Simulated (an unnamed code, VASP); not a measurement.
## Cross-check of SiC between VASP and the unnamed code

Wanted: the spread between two codes on one cell, functional and k mesh. The cell comes out of the VASP series on this material, whose earlier steps may have relaxed, scaled or displaced it; both programs get it as it stands.

Program: the unnamed code. Level of theory: plane waves, with VASP 6.6.1 beside it; relaxation of cell and atoms at LDA and single point at HSE06. Results are calculated unless marked as measured.

## (1) The starting structure

Symmetry: F-43m, No. 216, cubic system. Conventional cell: a = 4.330 Å, b = 4.330 Å, c = 4.330 Å, α = 90.00°, β = 90.00°, γ = 90.00°. Nearest to Si lie 4 C at 1.88 Å. Nearest to C lie 4 Si at 1.88 Å. Farther neighbours are not listed.

## (2) the unnamed code: relaxation of cell and atoms, LDA

The unnamed code runs on its default PAW (the set named soft_2) files.

The relaxed volume is the usual yardstick between codes: its relative difference is about their pressure difference at one cell divided by the bulk modulus.

File input.yaml:

```yaml
crystal:
  lattice:
    - [0.0, 2.165240421, 2.165240421]
    - [2.165240421, 0.0, 2.165240421]
    - [2.165240421, 2.165240421, 0.0]
  atoms:
    - { symbol: Si, position: [0.0, 0.0, 0.0] }
    - { symbol: C, position: [0.25, 0.25, 0.25] }
hamiltonian:
  xc: lda
  pseudopotentials: { kind: paw }
kpoints:
  mp_grid: { grid: [12, 12, 12] }
scf:
  occupations: { method: gaussian, width: 0.02 }
relax:
  f_tol: 0.01
  max_steps: 60
  cell: { stress_tol: 0.05 }
output:
  forces: true
  stress: true
```

Run with:

```
$ dft run input.yaml --threads 4 --pin off --max-ram 9216MiB --backend cpu --events-out ev --progress --plain --runs-dir out
```

Numbers of over 12 decimals in the logs are rounded to 6 here.

The log of the run:

```text
Engine: dft, aarch64-unknown-linux-gnu
Pseudopotentials: kind: paw
Pseudopotential: Si, paw, valence charge 4, recommended cutoff 420 eV (normal), Si.paw
Pseudopotential: C, paw, valence charge 4, recommended cutoff 420 eV (normal), C.paw
Functional definition: SPW92
  exchange = slater_x
  correlation = pw_c
Crystal: 2 atoms, lattice volume = 20.302 Å³
Basis set: ecut = 420 eV, 411 PW (Γ)
Bands: 8, of which v1, the nominal top of the filled ones, is band 4 counted from 1 (3 counted from 0)
Symmetry: 24 space group operations
Space group: F-43m (ITA 216), of the structure as read, at distance tolerance 2.7e-5 Å
k-points: 72 of 1728 (time reversal used)
Non-local potential: Si, projectors of the file, l = 0: 2, l = 1: 2, l = 2: 2
Non-local potential: C, projectors of the file, l = 0: 2, l = 1: 2, l = 2: 1
PAW form: soft (Blöchl's): semilocal exchange-correlation on the pseudo side does not see the compensation charge
PAW frozen core: Si, regenerated for the run's functional, and the local potential with it (the file was generated under x = pbe(κ = 0.804, μ = 0.219515), c = pbe(β = 0.066725))
PAW frozen core: C, regenerated for the run's functional, and the local potential with it (the file was generated under x = pbe(κ = 0.804, μ = 0.219515), c = pbe(β = 0.066725))
PAW one-centre angular grid: Si, 110 points (default); XC on 64 Gauss nodes
PAW one-centre angular grid: C, 110 points (default); XC on 64 Gauss nodes
Initial density: superposition of atomic densities (neutral atoms: chi_scale 0, normalization atom), corrected by the library's trained network
Initial wavefunctions: pseudopotential atomic-orbital guess
Functional: x = slater, c = lda
SCF iter   1: F=—  HF=-852.204224 eV  |F-HF|=—  |Δ(HF+E_count)|=         —  Δρ=7.56e-3  dr2=1.17e-2  ethr=1.77e-3  ⟨swp⟩=6.1  Hψ=4887  notcnv=0
preconditioner: auto → none  [insulator: Δε(μ)=1.230 eV  Ē_g=14.059 eV  σ=0.020 eV  W_gap=1.00  n_scr=0 (ndim 8)  ℏωp=23.3 eV  f_vac=0.000  D(μ)=0.00/eV (n_scr^D=0)  ε∞_Penn≈3.7]
SCF iter   2: F=—  HF=-852.201078 eV  |F-HF|=—  |Δ(HF+E_count)|=   3.15e-3  Δρ=3.46e-3  dr2=1.15e-3  ethr=1.46e-4  ⟨swp⟩=2.3  Hψ=1489  notcnv=0
SCF iter   3: F=—  HF=-852.200774 eV  |F-HF|=—  |Δ(HF+E_count)|=   3.04e-4  Δρ=1.46e-3  dr2=1.69e-4  ethr=1.43e-5  ⟨swp⟩=2.5  Hψ=1062  notcnv=0
SCF iter   4: F=—  HF=-852.200732 eV  |F-HF|=—  |Δ(HF+E_count)|=   4.13e-5  Δρ=2.95e-4  dr2=7.37e-6  ethr=2.11e-6  ⟨swp⟩=1.0  Hψ=576  notcnv=0
SCF iter   5: F=—  HF=-852.200732 eV  |F-HF|=—  |Δ(HF+E_count)|=   5.13e-7  Δρ=2.24e-5  dr2=4.46e-8  ethr=9.22e-8  ⟨swp⟩=1.3  Hψ=653  notcnv=0
SCF iter   6: F=-852.200732 eV  HF=-852.200732 eV  |F-HF|=7.15e-11  |Δ(HF+E_count)|=   8.14e-9  Δρ=1.41e-6  dr2=1.34e-10  ethr=5.58e-10  ⟨swp⟩=2.5  Hψ=1987  notcnv=0
SCF 1 converged in 6 iterations: F = -852.200732 eV  dr2 = 1.34e-10
  greatest PAW one-centre occupation: 0.639 electrons in one spin orbital (limit 2), on the C atom at site 1 (counted from 0), in its partial waves of l = 0
relax step   1: F+E_penalty+E_count = -852.20073174 eV  Δ(F+E_penalty+E_count) = +0.000e0 eV  max|allowed force component| = 4.071e-16 eV/Å  Δτ_max = 0.0000 Å  P = -0.238 GPa  Ω = 20.302 Å³  (6 SCF iters, dr2 threshold 1.00e-7 eV, accepted)
[...]
relax step   2: F+E_penalty+E_count = -852.20077091 eV  Δ(F+E_penalty+E_count) = -3.917e-5 eV  max|allowed force component| = 1.527e-16 eV/Å  Δτ_max = 0.0000 Å  P = -0.113 GPa  Ω = 20.291 Å³  energy of the carried Pulay correction = +2.718e-5 eV  (3 SCF iters, dr2 threshold 1.42e-7 eV, accepted)
[...]
relax step   3: F+E_penalty+E_count = -852.20079896 eV  Δ(F+E_penalty+E_count) = -2.805e-5 eV  max|allowed force component| = 1.434e-16 eV/Å  Δτ_max = 0.0000 Å  P = +0.001 GPa  Ω = 20.282 Å³  energy of the carried Pulay correction = +5.179e-5 eV  (3 SCF iters, dr2 threshold 3.20e-8 eV, accepted)
[...]
relax step   4: F+E_penalty+E_count = -852.20073379 eV  Δ(F+E_penalty+E_count) = +6.517e-5 eV  max|allowed force component| = 1.758e-16 eV/Å  Δτ_max = 0.0000 Å  P = -0.003 GPa  Ω = 20.282 Å³  stress off target by 3.04e-3 GPa  SCF on the basis re-selected at this cell (its energy is not comparable with the rows above)  (4 SCF iters)
basis re-selected at this cell: Δ(F+E_penalty+E_count) = +6.517e-5 eV, ΔP = -0.004 GPa vs the last step (what re-selecting the basis moved, of the pressure what is left beyond the Pulay correction that the steps carried, after the strain that the cell walked since its last selection, with what the two solves' SCF thresholds leave and, on support functions, any second-order correction that the steps lacked; it is no m [...]
SCF converged after 4 iterations
Free energy (F): -852.200734 eV
Harris-Foulkes:  -852.200734 eV  (|F-HF|=1.00e-11)
Internal energy: -852.200734 eV  (E = F + TS)
E sigma→0 (E₀):  -852.200734 eV
Fermi energy:    10.147078 eV
--- Per-component energies (eV) ---
  E_band       = 28.651811
  E_kinetic    = 136.794892
  E_local      = -105.056252  (includes V_loc(G=0)·N_el)
  E_nonlocal   = 54.184918
  E_hartree    = 31.578286
  E_xc         = -105.073107
  E_vxc        = -109.834073  (∫ρ·V_xc dr)
  E_paw        = -578.084902  (= ΣΔE_a)
  E_vpaw       = -10.594228  (= ΣTr[D̂ρ^β])
  E_aug_tail   = 0.000016  (compensation charges beyond the density's cutoff)
  E_ewald      = -286.691749
  E_core_change = 0.147163  (= ΣΔE_core)
  E_smearing   = -0.000000  (= −TS)
  E_closure    = -0.000000  (closes the sum)
  Σ components = -852.200734   (vs F -852.200734, Δ=0.00e0)
--- Forces (eV/Å), atoms counted from 1 ---
  atom   1  Si     0.00000000    -0.00000000    -0.00000000
  atom   2  C     -0.00000000     0.00000000     0.00000000
  max |Σ_I F_I| component: 1.11e-16 eV/Å
--- Stress (GPa, compression-positive) ---
       -0.003043       0.000000       0.000000
        0.000000      -0.003043       0.000000
        0.000000       0.000000      -0.003043
  P = ⅓ Tr σ = -0.0030 GPa (-0.030 kbar)
--- Relaxed structure (3 steps of the walk, 3 accepted, 1 SCFs on fresh bases) ---
  F+E_penalty+E_count = -852.20073379 eV   max|allowed force component| = 1.758e-16 eV/Å   (the final SCF, on the basis selected at the relaxed cell)
  cell:  # Å, volume = 20.2816 Å³
    - [0, 2.164498, 2.164498]
    - [2.164498, 0, 2.164498]
    - [2.164498, 2.164498, 0]
  atoms:
    - { symbol: Si, position: [0, 0, 0] }
    - { symbol: C, position: [0.25, 0.25, 0.25] }
```

Wall time 1.6 s (4 threads of Arm Neoverse V1, shared host); peak memory 0.29 GiB; 5.3 s of CPU time.

## (3) VASP: relaxation of cell and atoms, LDA

The same cell, functional (in two slightly different forms), mesh and smearing now go to VASP, with its own data sets and cutoff.

Lines of VASP's logs that name or quote its potential files are left out.

File INCAR:

```
SYSTEM = SiC
PREC = Accurate
ENCUT = 600
EDIFF = 1E-07
NELM = 120
ISMEAR = 0
SIGMA = 0.02
LREAL = .FALSE.
ALGO = Normal
GGA = CA
NBANDS = 10
LORBIT = 11
LWAVE = .FALSE.
LCHARG = .FALSE.
KPAR = 16
IBRION = 2
NSW = 40
ISIF = 3
EDIFFG = -0.005
POTIM = 0.4
```

File POSCAR:

```
SiC
1.0
    0.0000000000      2.1652404210      2.1652404210
    2.1652404210      0.0000000000      2.1652404210
    2.1652404210      2.1652404210      0.0000000000
Si C
1 1
Direct
    0.0000000000      0.0000000000      0.0000000000
    0.2500000000      0.2500000000      0.2500000000
```

File KPOINTS:

```
Automatic mesh
0
Gamma
12 12 12
0 0 0
```

The projector-augmented-wave data sets are Si and C (LDA family, release 64).

Run with:

```
$ mpirun -np 16 vasp_std
```

The log of the run:

```text
[banner, memory and clock lines left out]
running   16 mpi-ranks, on    1 nodes
 distrk:  each k-point on    1 cores,   16 groups
 distr:  one band on    1 cores,    1 groups

 POSCAR found type information on POSCAR SiC
 POSCAR found :  2 types and       2 ions
|                                                                             |
|           W    W    AA    RRRRR   N    N  II  N    N   GGGG   !!!           |
|           W    W   A  A   R    R  NN   N  II  NN   N  G    G  !!!           |
|           W    W  A    A  R    R  N N  N  II  N N  N  G       !!!           |
|           W WW W  AAAAAA  RRRRR   N  N N  II  N  N N  G  GGG   !            |
|           WW  WW  A    A  R   R   N   NN  II  N   NN  G    G                |
|           W    W  A    A  R    R  N    N  II  N    N   GGGG   !!!           |
|                                                                             |
|     For optimal performance we recommend to set                             |
|       NCORE = 2 up to number-of-cores-per-socket                            |
|     NCORE specifies how many cores store one orbital (NPAR=cpu/NCORE).      |
|     This setting can greatly improve the performance of VASP for DFT.       |
|     The default, NCORE=1 might be grossly inefficient on modern             |
|     multi-core architectures or massively parallel machines. Do your        |
|     Unfortunately you need to use the default for GW and RPA                |
|     calculations (for HF NCORE is supported but not extensively tested      |
|     yet).                                                                   |
|                                                                             |

 LDA part: xc-table for (Slater(with rela. corr.)+CA(PZ))
 , standard interpolation
 POSCAR, INCAR and KPOINTS ok, starting setup
 FFT: planning ... GRIDC
 FFT: planning ... GRID_SOFT
 FFT: planning ... GRID
 WAVECAR not read
 entering main loop
       N       E                     dE             d eps       ncg     rms          rms(c)
DAV:   1     0.408551955518E+01    0.40855E+01   -0.44454E+03  1504   0.771E+02
DAV:   2    -0.180102019769E+02   -0.22096E+02   -0.20958E+02  1842   0.117E+02
DAV:   3    -0.187329053025E+02   -0.72270E+00   -0.72107E+00  1674   0.186E+01
DAV:   4    -0.187365577235E+02   -0.36524E-02   -0.36521E-02  1648   0.166E+00
DAV:   5    -0.187365775728E+02   -0.19849E-04   -0.19849E-04  1722   0.113E-01    0.926E+00
DAV:   6    -0.167409859563E+02    0.19956E+01   -0.75459E+00  1500   0.132E+01    0.408E+00
DAV:   7    -0.166657216049E+02    0.75264E-01   -0.39124E-01  1688   0.391E+00    0.182E+00
DAV:   8    -0.166451482411E+02    0.20573E-01   -0.27112E-02  1524   0.107E+00    0.177E-01
DAV:   9    -0.166447869610E+02    0.36128E-03   -0.17986E-03  1776   0.248E-01    0.949E-02
DAV:  10    -0.166448014010E+02   -0.14440E-04   -0.11168E-04  1532   0.709E-02    0.319E-02
DAV:  11    -0.166448018268E+02   -0.42576E-06   -0.30540E-06  1718   0.119E-02    0.134E-02
DAV:  12    -0.166448016038E+02    0.22296E-06   -0.68107E-07  1496   0.428E-03    0.594E-04
DAV:  13    -0.166448016031E+02    0.72680E-09   -0.28132E-08   750   0.115E-03
   1 F= -.16644802E+02 E0= -.16644802E+02  d E =-.166448E+02
 curvature:   0.00 expect dE= 0.000E+00 dE for cont linesearch  0.000E+00
 trial: gam= 0.00000 g(F)=  0.843E-48 g(S)=  0.712E-07 ort = 0.000E+00 (trialstep = 0.100E+01)
 search vector abs. value=  0.713E-07
 reached required accuracy - stopping structural energy minimisation
```

OUTCAR, selected parts (step 3):

```text
ion  position               nearest neighbor table
   1  0.000  0.000  0.000-   2 1.88   2 1.88   2 1.88   2 1.88
   2  0.250  0.250  0.250-   1 1.88   1 1.88   1 1.88   1 1.88

  LATTYP: Found a face centered cubic cell.
 ALAT       =     4.3304808420

 Subroutine GETGRP returns: Found 24 space group operations
 (whereof 24 operations were pure point group operations)

The static configuration has the point symmetry T_d .

 Found     72 irreducible k-points:

   k-points           NKPTS =     72   k-points in BZ     NKDIM =     72   number of bands    NBANDS=     10

   dimension x,y,z NGX =    24 NGY =   24 NGZ =   24
   dimension x,y,z NGXF=    48 NGYF=   48 NGZF=   48

   ENCUT  =  600.0 eV  44.10 Ry    6.64 a.u.   6.12  6.12  6.12*2*pi/ulx,y,z

   NELECT =       8.0000    total number of electrons

 k-points in reciprocal lattice and weights: Automatic mesh
   0.00000000  0.00000000  0.00000000       0.001
   0.08333333  0.00000000  0.00000000       0.005
   0.16666667  0.00000000  0.00000000       0.005
   0.25000000  0.00000000  0.00000000       0.005
   0.33333333  0.00000000  0.00000000       0.005
   0.41666667  0.00000000  0.00000000       0.005
   0.50000000  0.00000000  0.00000000       0.002
   0.08333333  0.08333333  0.00000000       0.003
   0.16666667  0.08333333  0.00000000       0.014
[...]
-0.33333333  0.50000000  0.16666667       0.007
  -0.25000000  0.50000000  0.25000000       0.003

 average (electrostatic) potential at core
       1 -81.6675       2 -48.7625

 E-fermi :   8.4189

 k-point     1 :       0.0000    0.0000    0.0000
  band No.  band energies     occupation
      1      -7.1862      2.00000
      2       8.2784      2.00000
      3       8.2784      2.00000
      4       8.2784      2.00000
      5      14.7943      0.00000
      6      15.6028      0.00000
      7      15.6028      0.00000
      8      15.6028      0.00000
      9      22.8496      0.00000
    ...

 k-point     2 :       0.0833    0.0000    0.0000
  band No.  band energies     occupation
      1      -7.0480      2.00000
      2       7.5583      2.00000
      3       8.1825      2.00000
      4       8.1825      2.00000
      5      14.9726      0.00000
      6      15.7799      0.00000
      7      15.7799      0.00000
      8      15.7967      0.00000
      9      22.0794      0.00000
    ...

 k-point     3 :       0.1667    0.0000    0.0000
  band No.  band energies     occupation
      1      -6.6369      2.00000
      2       5.9132      2.00000
      3       7.9457      2.00000
      4       7.9457      2.00000
      5      14.7554      0.00000
      6      16.1218      0.00000
      7      16.1218      0.00000
      8      16.7374      0.00000
      9      21.2731      0.00000
    ...

  Total        0.0011091      0.0011091      0.0011091      0.0000000      0.0000000      0.0000000
  in kB        0.0875243      0.0875243      0.0875243      0.0000000      0.0000000      0.0000000
  external PRESSURE =       0.0875243 kB  Pullay stress =       0.0000000 kB

  energy-cutoff  :      600.00
  volume of cell :       20.30
      direct lattice vectors                 reciprocal lattice vectors
     0.000000000  2.165240421  2.165240421    -0.230921239  0.230921239  0.230921239
     2.165240421  0.000000000  2.165240421     0.230921239 -0.230921239  0.230921239
     2.165240421  2.165240421  0.000000000     0.230921239  0.230921239 -0.230921239

 POSITION                                       TOTAL-FORCE (eV/Angst)
 -----------------------------------------------------------------------------------
      0.00000      0.00000      0.00000        -0.000000     -0.000000      0.000000
      1.08262      1.08262      1.08262         0.000000      0.000000     -0.000000
 -----------------------------------------------------------------------------------
    total drift:                                0.000000      0.000000      0.000000

  FREE ENERGIE OF THE ION-ELECTRON SYSTEM (eV)
  ---------------------------------------------------
  free  energy   TOTEN  =       -16.6448016031 eV

  energy  without entropy=      -16.6448016031  energy(sigma->0) =      -16.64480160

 reached required accuracy - stopping structural energy minimisation

 total charge
# of ion       s       p       d       tot
------------------------------------------
    1        0.714   0.997   0.000   1.711
    2        0.829   1.729   0.000   2.558
--------------------------------------------------
tot          1.543   2.726   0.000   4.269

[... 3 further parts left out ...]
```

## (4) Comparison

Known differences besides the PAW data sets themselves: the two LDA forms differ slightly; both relaxations stop at a tolerance, which leaves soft axes loose, and VASP keeps its plane-wave basis; the cutoff is 420 eV in the unnamed code and 600 eV in VASP; the unnamed code makes its cores anew for this functional, VASP keeps those of its LDA data sets; the unnamed code adds a Pulay correction to the stress that steers its cell, VASP none. Total energies have different zeros and are not compared.

Compared:

| quantity | unnamed code | VASP | difference |
| --- | --- | --- | --- |
| volume (Å³) | 20.28 | 20.30 | -0.10 % |
| edge a after relaxation, in the typed setting (Å) | 3.061 | 3.062 | -0.03 % |

The walks stopped with 0.00 GPa left in the unnamed code and 0.01 GPa in VASP; each walk ends within a tolerance, so the volume difference is uncertain by about these residues over the bulk modulus, most in soft cells.

(Continued in part 2 of 2.)

[Lines on the potential files, build, host, timing and source positions are cut from VASP's logs without a mark.]

[Logs are printed without paths, hosts, clocks, repeated set-up lines and the standing remarks that a program may print on its own settings, such as how far it seeks lower states.]

[Hosts, paths, dates, database ids (printed as entryN), source tags and the programs' standing remarks are cut or masked in the printed files.]
